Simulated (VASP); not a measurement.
# Co (P6_3/mmc) in VASP: notebook

Runs on Co. Level: PBEsol. Tasks: single point.

All numbers are computed with VASP 6.6.1; they aren't measurements. Logs are shortened: lines on timing, memory, paths and dates and some standing lists are left out, and cuts for length are marked.

## (1) The cell of the first run

The structure is hexagonal, space group P6_3/mmc (No. 194). Conventional cell: a = 2.116 Å, b = 2.116 Å, c = 3.427 Å, α = 90.00°, β = 90.00°, γ = 120.00°. Within 2.8 Å of Co (site symmetry -6m2) lie 12 Co at 2.10 to 2.12 Å.

## (2) Single point, PBEsol, collinear spin, ferromagnetic start (volume scaled by 0.64)

INCAR

```
PREC     = Accurate       # precision mode
ENCUT    = 520            # plane-wave cutoff, eV
EDIFF    = 1E-6           # SCF threshold, eV
ISMEAR   = -1             # smearing method
SIGMA    = 0.1            # smearing width, eV
LREAL    = False          # projectors in reciprocal space
LASPH    = True           # aspherical terms in the spheres
NELM     = 150            # most SCF steps
ALGO     = Normal         # electronic algorithm
ISIF     = 2              # what is computed and relaxed
LWAVE    = False          # write WAVECAR
LCHARG   = True           # write CHGCAR
ISPIN    = 2              # spin polarisation
MAGMOM   = 1.7 1.7        # initial moments
LORBIT   = 11             # projections on sites
LMAXMIX  = 4              # l up to which the mixer works
GGA      = PS             # functional
LELF     = True           # ELF
LVHAR    = True         
NBANDS   = 20             # bands
```

KPOINTS

```
Automatic mesh
0
Gamma
  17 17 9
```

POSCAR

```
Co
1.0
    2.1159521255      0.0000000000      0.0000000000
   -1.0579760627      1.8324682938      0.0000000000
    0.0000000000      0.0000000000      3.4267112945
Co
2
Direct
    0.3333333333      0.6666666667      0.2500000000
    0.6666666667      0.3333333333      0.7500000000
```

Potentials or basis: VASP PAW PBE potentials, release 64 (Co).

Started as:

```console
cat potpaw_PBE.64/Co/POTCAR > POTCAR
mpirun -np 1 vasp_std > vasp.out
```

OUTCAR:

```text
PREC = Accurate
   ENCUT = 520
   EDIFF = 1E-6
   ISMEAR = -1
   LREAL = False
   LASPH = True
   NELM = 150
   ISIF = 2
   ISPIN = 2
   LORBIT = 11
   GGA = PS

 ion  position               nearest neighbor table
   1  0.333  0.667  0.250-   2 2.10   2 2.10   2 2.10   2 2.10   2 2.10   2 2.10   2 2.98   2 2.98
                             2 2.98   2 2.98   2 2.98   2 2.98
   2  0.667  0.333  0.750-   1 2.10   1 2.10   1 2.10   1 2.10   1 2.10   1 2.10   1 2.98   1 2.98
                             1 2.98   1 2.98   1 2.98   1 2.98

  LATTYP: Found a hexagonal cell.
 ALAT       =     2.1159521255
 C/A-ratio  =     1.6194654185

  Lattice vectors:

 A1 = (   2.1159521255,   0.0000000000,   0.0000000000)
 A2 = (  -1.0579760627,   1.8324682938,   0.0000000000)
 A3 = (   0.0000000000,   0.0000000000,   3.4267112945)

Analysis of symmetry for initial positions (statically):
=====================================================================
 Subroutine PRICEL returns:
 Original cell was already a primitive cell.

 Routine SETGRP: Setting up the symmetry group for a
 hexagonal supercell.

 Subroutine GETGRP returns: Found 24 space group operations
 (whereof 12 operations were pure point group operations)
 out of a pool of 24 trial point group operations.

The static configuration has the point symmetry D_3d.
 The point group associated with its full space group is D_6h.

Analysis of symmetry for dynamics (positions and initial velocities):
=====================================================================
 Subroutine PRICEL returns:
 Original cell was already a primitive cell.

 Routine SETGRP: Setting up the symmetry group for a
 hexagonal supercell.

 Subroutine GETGRP returns: Found 24 space group operations
 (whereof 12 operations were pure point group operations)
 out of a pool of 24 trial point group operations.

The dynamic configuration has the point symmetry D_3d.
 The point group associated with its full space group is D_6h.

Analysis of structural, dynamic, and magnetic symmetry:
=====================================================================
 Subroutine PRICEL returns:
 Original cell was already a primitive cell.

 Routine SETGRP: Setting up the symmetry group for a
 hexagonal supercell.

 Subroutine GETGRP returns: Found 24 space group operations
 (whereof 12 operations were pure point group operations)
 out of a pool of 24 trial point group operations.

The overall configuration has the point symmetry D_3d.
 The point group associated with its full space group is D_6h.

 Subroutine INISYM returns: Found 24 space group operations
 (whereof 12 operations are pure point group operations),
 and found     1 'primitive' translations

----------------------------------------------------------------------------------------

                                     Primitive cell

  volume of cell :      13.2868

  direct lattice vectors                    reciprocal lattice vectors
     2.115952125  0.000000000  0.000000000     0.472600485  0.272856017  0.000000000
    -1.057976063  1.832468294  0.000000000     0.000000000  0.545712034  0.000000000
     0.000000000  0.000000000  3.426711295     0.000000000  0.000000000  0.291824993

  length of vectors
     2.115952125  2.115952125  3.426711295     0.545712034  0.545712034  0.291824993

  position of ions in fractional coordinates (direct lattice)
     0.333333333  0.666666667  0.250000000
     0.666666667  0.333333333  0.750000000

  ion indices of the primitive-cell ions
   primitive index   ion index
                 1           1
                 2           2

----------------------------------------------------------------------------------------

 KPOINTS: Automatic mesh

Automatic generation of k-mesh.
 Grid dimensions read from file:
 generate k-points for:   17   17    9

 Generating k-lattice:

  Cartesian coordinates                     Fractional coordinates (reciprocal lattice)
     0.027800029  0.016050354  0.000000000     0.058823529  0.000000000  0.000000000
     0.000000000  0.032100708  0.000000000     0.000000000  0.058823529  0.000000000
     0.000000000  0.000000000  0.032424999     0.000000000  0.000000000  0.111111111

  Length of vectors
     0.032100708  0.032100708  0.032424999

  Shift w.r.t. Gamma in fractional coordinates (k-lattice)
     0.000000000  0.000000000  0.000000000

 Subroutine IBZKPT returns following result:
 ===========================================

 Found    165 irreducible k-points:

 Following reciprocal coordinates:
            Coordinates               Weight
  0.000000  0.000000  0.000000      1.000000
  0.058824 -0.000000  0.000000      6.000000
  0.117647 -0.000000  0.000000      6.000000
  0.176471 -0.000000  0.000000      6.000000
  0.235294 -0.000000  0.000000      6.000000
  0.294118  0.000000  0.000000      6.000000
[... 16 lines left out ...]
  0.411765  0.117647  0.000000     12.000000
  0.176471  0.176471  0.000000      6.000000
 [... further k-points ...]
   k-points           NKPTS =    165   k-points in BZ     NKDIM =    165   number of bands    NBANDS=     20
   number of dos      NEDOS =    301   number of ions     NIONS =      2
   total plane-waves  NPLWV =   7168
   dimension x,y,z NGX =    16 NGY =   16 NGZ =   28
   dimension x,y,z NGXF=    32 NGYF=   32 NGZF=   56
   ions per type =               2
   NGX,Y,Z   is equivalent  to a cutoff of  12.57, 12.57, 13.58 a.u.
   NGXF,Y,Z  is equivalent  to a cutoff of  25.14, 25.14, 27.17 a.u.
 SYSTEM =  unknown system
   PREC   = accura    normal or accurate (medium, high low for compatibility)
   ISTART =      0    job   : 0-new  1-cont  2-samecut
   ICHARG =      2    charge: 1-file 2-atom 10-const
   ISPIN  =      2    spin polarized calculation?
   LNONCOLLINEAR =      F non collinear calculations
   LSORBIT =      F    spin-orbit coupling
   LASPH  =      T    aspherical Exc in radial PAW
   ENCUT  =  520.0 eV  38.22 Ry    6.18 a.u.   3.93  3.93  6.37*2*pi/ulx,y,z
   NELM   =    150;   NELMIN=  2; NELMDL= -5     # of ELM steps
   EDIFF  = 0.1E-05   stopping-criterion for ELM
   LREAL  =      F    real-space projection
   EDIFFG = 0.1E-04   stopping-criterion for IOM
   NSW    =      0    number of steps for IOM
   IBRION =     -1    ionic relax: 0-MD 1-quasi-New 2-CG
   NFREE  =      0    steps in history (QN), initial steepest desc. (CG)
   ISIF   =      2    stress and relaxation
   ISYM   =      2    0-nonsym 1-usesym 2-fastsym
   POTIM  = 0.5000    time-step for ionic-motion
   TEBEG  =    0.0;   TEEND  =   0.0 temperature during run
   PSTRESS=    0.0 pullay stress
   NELECT =      18.0000    total number of electrons
   NUPDOWN=      -1.0000    fix difference up-down
   EMIN   =  10.00;   EMAX   =-10.00  energy-range for DOS
   EFERMI =   0.00;   METHOD = LEGACY
   ISMEAR =    -1;   SIGMA  =   0.10  broadening in eV -4-tet -1-fermi 0-gaus
   EFERMI_NEDOS =   21; number of points for ismear=-14 and -15
   IALGO  =     38    algorithm
   IMIX   =      4    mixing-type and parameters
     AMIX     =   0.40;   BMIX     =  1.00
     AMIX_MAG =   1.60;   BMIX_MAG =  1.00
  volume/ion in A,a.u.               =       6.64        44.83
  Fermi-wavevector in a.u.,A,eV,Ry     =   1.811447  3.423139 44.645363  3.281342
  Thomas-Fermi vector in A             =   2.869900
   LORBIT       =     11    0 simple, 1 ext, 2 COOP (PROOUT), +10 PAW based schemes
   GGA     = PS    functional components
   LHFCALC =     F    Hartree Fock is set to
   AEXX    =    0.0000 exact exchange contribution
   IVDW    =     0    specifies the selected vdW correction
   LEPSILON=     F    determine dielectric tensor
   LRPA    =     F    only Hartree local field effects (RPA)
 spin polarized calculation
  energy-cutoff  :      520.00
  volume of cell :       13.29
 maximum number of plane-waves:       373
 NGX is ok and might be reduce to    16
   NGX =  7   NGY =  7   NGZ = 13

 number of electron      17.9999996 magnetization       0.0108105

 number of electron      17.9999996 magnetization      -0.0004388

 Free energy of the ion-electron system (eV)
  ---------------------------------------------------
  ext. energy  EPLUGINS =         0.00000000
  ---------------------------------------------------
  free energy    TOTEN  =       -11.20897193 eV

  energy without entropy =      -11.11438928  energy(sigma->0) =      -11.16168061

 E-fermi :  19.6272     XC(G=0): -16.7595

 val. band max:       19.6261794024   @ k =   0.3529   0.0588   0.0000
 cond. band min:      19.6317857083   @ k =   0.0588   0.0588   0.3333
 fundamental gap:      0.0056063059
 Fermi energy:        19.6271961959

 spin component 1

 k-point     1 :       0.0000    0.0000    0.0000
  band No.  band energies     occupation
      1       7.1684      1.00000
      2      11.1011      1.00000
      3      15.8501      1.00000
      4      15.9009      1.00000
      5      15.9009      1.00000
      6      16.6359      1.00000
[... 12 lines left out ...]
     19      55.2380      0.00000
     20      55.2380      0.00000

 k-point     2 :       0.0588   -0.0000    0.0000
  band No.  band energies     occupation
      1       7.3517      1.00000
      2      11.2310      1.00000
      3      15.5292      1.00000
      4      16.0222      1.00000
      5      16.1735      1.00000
      6      16.5678      1.00000
[... 12 lines left out ...]
     19      54.7338      0.00000
     20      56.3641      0.00000
[... 465 lines left out ...]
      3      12.4296      1.00000
      4      15.3238      1.00000
      5      15.4106      1.00000
      6      15.9838      1.00000
[... 12 lines left out ...]
     19      50.7785      0.00000
     20      54.6031      0.00000

 k-point    24 :       0.1765    0.1765    0.0000
  band No.  band energies     occupation
      1      11.1626      1.00000
      2      12.9852      1.00000
      3      13.2241      1.00000
      4      13.5001      1.00000
      5      15.5539      1.00000
      6      16.0697      1.00000
[... 12 lines left out ...]
     19      50.5736      0.00000
     20      56.1552      0.00000

 [... further k-points ...]

 spin component 2

 k-point     1 :       0.0000    0.0000    0.0000
  band No.  band energies     occupation
      1       7.1683      1.00000
      2      11.1009      1.00000
      3      15.8499      1.00000
      4      15.9007      1.00000
      5      15.9007      1.00000
      6      16.6357      1.00000
[... 12 lines left out ...]
     19      55.2380      0.00000
     20      55.2380      0.00000

 k-point     2 :       0.0588   -0.0000    0.0000
  band No.  band energies     occupation
      1       7.3516      1.00000
      2      11.2309      1.00000
      3      15.5290      1.00000
      4      16.0220      1.00000
      5      16.1732      1.00000
      6      16.5675      1.00000
[... 12 lines left out ...]
     19      54.7338      0.00000
     20      56.7281      0.00000
[... 465 lines left out ...]
      3      12.4294      1.00000
      4      15.3236      1.00000
      5      15.4104      1.00000
      6      15.9836      1.00000
[... 12 lines left out ...]
     19      50.7784      0.00000
     20      54.6028      0.00000

 k-point    24 :       0.1765    0.1765    0.0000
  band No.  band energies     occupation
      1      11.1626      1.00000
      2      12.9851      1.00000
      3      13.2239      1.00000
      4      13.5000      1.00000
      5      15.5537      1.00000
      6      16.0695      1.00000
[... 12 lines left out ...]
     19      50.5735      0.00000
     20      56.1553      0.00000

 [... further k-points ...]

------------------------ aborting loop because EDIFF is reached ----------------------------------------

  FORCE on cell =-STRESS in cart. coord.  units (eV):
  Direction    XX          YY          ZZ          XY          YZ          ZX
  --------------------------------------------------------------------------------------
  -------------------------------------------------------------------------------------
  Total       23.8261345     23.8261345     23.7950064      0.0000000      0.0000000      0.0000000
  in kB     2873.0577068   2873.0577066   2869.3041507      0.0000001      0.0000000      0.0000000
  external PRESSURE =    2871.8065213 kB  Pullay stress =       0.0000000 kB

 VOLUME and BASIS-vectors are now :
 -----------------------------------------------------------------------------
  energy-cutoff  :      520.00
  volume of cell :       13.29
      direct lattice vectors                 reciprocal lattice vectors
     2.115952125  0.000000000  0.000000000     0.472600485  0.272856017  0.000000000
    -1.057976063  1.832468294  0.000000000     0.000000000  0.545712034  0.000000000
     0.000000000  0.000000000  3.426711295     0.000000000  0.000000000  0.291824993

 POSITION                                       TOTAL-FORCE (eV/Angst)
 -----------------------------------------------------------------------------------
     -0.00000      1.22165      0.85668        -0.000000      0.000000      0.000000
      1.05798      0.61082      2.57003         0.000000     -0.000000      0.000000
 -----------------------------------------------------------------------------------
    total drift:                               -0.000000      0.000000     -0.000000

  FREE ENERGIE OF THE ION-ELECTRON SYSTEM (eV)
  ---------------------------------------------------
  free  energy   TOTEN  =       -11.2089719320 eV

  energy  without entropy=      -11.1143892787  energy(sigma->0) =      -11.16168061

 total charge

# of ion       s       p       d       tot
------------------------------------------
    1        0.773   1.140   7.879   9.792
    2        0.773   1.140   7.879   9.792
--------------------------------------------------
tot          1.546   2.280  15.759  19.584

 magnetization (x)

# of ion       s       p       d       tot
------------------------------------------
    1        0.000   0.000  -0.000  -0.000
    2        0.000   0.000  -0.000  -0.000
--------------------------------------------------
tot          0.000   0.000  -0.000  -0.000
```

Wall time 1.7 min (1 thread of AMD EPYC 7R43 (Zen 3), shared host); peak memory 0.14 GiB.

What came out:

```yaml
Free_energy: -11.2090 eV
Pressure: 287.2 GPa
Band_gap_on_the_k_mesh: zero (filled and empty bands overlap)
Net_moment: 0.00 μB per cell
```

Caveat: the cell differs from its parent crystal (volume scaled by 0.64); the starting moments collapsed, and a magnetic state may lie lower; the PAW data sets were made with another functional, which shifts forces and pressure a little.

## (3) Single point, PBEsol, collinear spin, ferromagnetic start

This run uses another cell than the first one, of 7.47 Å³/atom, 1.125 times its volume.

INCAR

```
PREC = Accurate
ENCUT = 520
EDIFF = 1E-7
ISMEAR = -1
SIGMA = 0.1
LREAL = F
LASPH = T
NELM = 150
ALGO = Normal
ISIF = 2
LWAVE = F
LCHARG = F
ISPIN = 2
MAGMOM = 1.7 1.7
LORBIT = 11
LMAXMIX = 4
GGA = PS
NBANDS = 20
```

KPOINTS

```
regular mesh
0
Gamma
  17 17 9
```

POSCAR

```
Co
1.0
    2.2015181950      0.0000000000      0.0000000000
   -1.1007590975      1.9065706838      0.0000000000
    0.0000000000      0.0000000000      3.5612064790
Co
2
Direct
    0.3333333333      0.6666666667      0.2500000000
    0.6666666667      0.3333333333      0.7500000000
```

Potentials or basis: VASP PAW PBE potentials, release 64 (Co).

Started as:

```console
cat potpaw_PBE.64/Co/POTCAR > POTCAR
mpirun -np 1 vasp_std > vasp.out
```

Run time: 2.8 min. Hardware: 1 thread of AMD EPYC 7R43 (Zen 3), shared host; peak memory 0.14 GiB.

The run converged. Its results:

* Free energy: -13.4344 eV
* Pressure: 154.0 GPa
* Band gap on the k mesh: zero (filled and empty bands overlap)
* Net moment: 0.00 μB per cell

Stress tensor (GPa, compression positive):
```
154.09   0.00   0.00
  0.00 154.09   0.00
  0.00   0.00 153.89
```

Levels at points of the mesh, in eV from the Fermi level:
Spin up:
| k point | band 7 | band 8 | band 9 | band 10 | band 11 | band 12 |
| --- | --- | --- | --- | --- | --- | --- |
| (0.00, 0.00, 0.00) | -2.50 | -1.85 | -1.85 | -0.43 | 0.15 | 0.15 |
Spin down:
```
           k point  band 6  band 7  band 8  band 9  band 10  band 11  band 12  band 13
(0.00, 0.00, 0.00)   -2.50   -2.50   -1.85   -1.85    -0.43     0.15     0.15    10.51
```

Caveat: the starting moments collapsed, and a magnetic state may lie lower; the PAW data sets were made with another functional, which shifts forces and pressure a little.

[end of part 1 of 2]
